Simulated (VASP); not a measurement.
A periodic (001) film of ZnS (zinc blende) without vacuum, so a strained bulk crystal. The strain is uniaxial, along an in-plane face diagonal of the cubic cell. The other in-plane axis is held at its unstrained length, and the normal axis and ions are relaxed with PBEsol. Gaps from mBJ in VASP (PAW), over mesh and path in the film cell's folded zone.

| strain (%) | gap (eV) |
|---|---|
| -1 | 3.767 |
| +1 | 3.754 |

**Question.** Take the line through the two rows and predict the gap at -2 %.

**Answer.** The gap falls slightly from -1 % to +1 %, so the line rises slightly towards compression and gives 3.77 eV at -2 %. The run gave 3.73 eV, -0.05 eV from the line.

Runs of the series that failed, ran out of time, didn't relax or are held back are left out.

The compound is ZnS in the zinc blende structure.
